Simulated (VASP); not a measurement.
Data:

```
Mg
1.0
    1.59551    -2.76351     0.00000
    1.59551     2.76351     0.00000
    0.00000     0.00000     5.09157
Mg
2
Direct
  0.33333   0.66667   0.25000
  0.66667   0.33333   0.75000
```

These are PBEsol GGA, VASP's PBE PAW potentials (set 64) (plane waves; VASP) values and carry that method's errors. Settings: 480 eV cut-off, 12×12×8 Γ-centred mesh, first-order Methfessel-Paxton smearing of 0.10 eV, potentials Mg.

Each row applies one change to this cell, which was relaxed at other settings and keeps the small stress of the first row; at a fixed cut-off the stress holds a Pulay part, so it need not integrate to ΔE exactly. Stress is in GPa, positive when the cell is compressed.

```json
[
 {"change": "none", "ΔE (meV/atom)": "0.0", "σxx": "0.03", "σyy": "0.03", "σzz": "0.01", "largest shear component, with its sign (GPa)": "0.00", "largest force (eV/Å)": "0.000"},
 {"change": "atom 1 (Mg) moved by 0.050 Å along y", "ΔE (meV/atom)": "0.5", "σxx": "0.21", "σyy": "-0.15", "σzz": "0.03", "largest shear component, with its sign (GPa)": "0.00", "largest force (eV/Å)": "0.037"},
 {"change": "uniaxial strain of +1.5 % along x with the ions relaxed", "ΔE (meV/atom)": "1.1", "σxx": "-0.98", "σyy": "-0.29", "σzz": "-0.25", "largest shear component, with its sign (GPa)": "0.00", "largest force (eV/Å)": "0.004"},
 {"change": "biaxial strain of -0.5 % in the yz plane", "ΔE (meV/atom)": "0.4", "σxx": "0.22", "σyy": "0.52", "σzz": "0.52", "largest shear component, with its sign (GPa)": "0.00", "largest force (eV/Å)": "0.005"},
 {"change": "uniaxial strain of +0.5 % along y", "ΔE (meV/atom)": "0.1", "σxx": "-0.05", "σyy": "-0.35", "σzz": "-0.08", "largest shear component, with its sign (GPa)": "0.00", "largest force (eV/Å)": "0.005"},
 {"change": "isotropic strain of -2.0 %", "ΔE (meV/atom)": "___", "σxx": "___", "σyy": "___", "σzz": "___", "largest shear component, with its sign (GPa)": "___", "largest force (eV/Å)": "___"},
 {"change": "atom 2 (Mg) moved by 0.200 Å along z", "ΔE (meV/atom)": "___", "σxx": "___", "σyy": "___", "σzz": "___", "largest shear component, with its sign (GPa)": "___", "largest force (eV/Å)": "___"}
]
```

Question: Fill in the missing entries.

Answer: 
- atom 2 (Mg) moved by 0.200 Å along z, ΔE (meV/atom): 30.8
- atom 2 (Mg) moved by 0.200 Å along z, σxx: 0.47
- atom 2 (Mg) moved by 0.200 Å along z, σyy: 0.47
- atom 2 (Mg) moved by 0.200 Å along z, σzz: 0.94
- atom 2 (Mg) moved by 0.200 Å along z, largest shear component, with its sign (GPa): 0.00
- atom 2 (Mg) moved by 0.200 Å along z, largest force (eV/Å): 0.613
- isotropic strain of -2.0 %, ΔE (meV/atom): 10.5
- isotropic strain of -2.0 %, σxx: 2.61
- isotropic strain of -2.0 %, σyy: 2.61
- isotropic strain of -2.0 %, σzz: 2.67
- isotropic strain of -2.0 %, largest shear component, with its sign (GPa): 0.00
- isotropic strain of -2.0 %, largest force (eV/Å): 0.000

Failed runs are left out, and for metals the shear rows, which the mesh's noise covers.

The compound is Mg in the hcp structure.
